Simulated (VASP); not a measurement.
Input:

```
AgCl
1.0
    0.00000     2.77100     2.77100
    2.77100     0.00000     2.77100
    2.77100     2.77100     0.00000
Ag Cl
1 1
Direct
  0.00000   0.00000   0.00000
  0.50000   0.50000   0.50000
```

Computed with r2SCAN meta-GGA, VASP's PBE PAW potentials (set 64) (plane waves; VASP). Run with 520 eV cut-off, 9×9×9 Γ-centred mesh, tetrahedra with Blöchl corrections, potentials Ag Cl.

Task: The job: AgCl (rock salt), 2 atoms, r2SCAN, static run, 520 eV, 9×9×9 Γ-centred mesh, plus bands along six high-symmetry lines with 10 k-points each. Roughly how much core time does it take on a busy server core?

Result: About 2 core-minutes (one run on a shared machine, a rough figure). It had 35 irreducible k-points in the mesh (the band lines come on top), 13 bands, up to 1158 plane waves and 20 electronic steps.

The compound is AgCl in the rock salt structure. It was relaxed first.
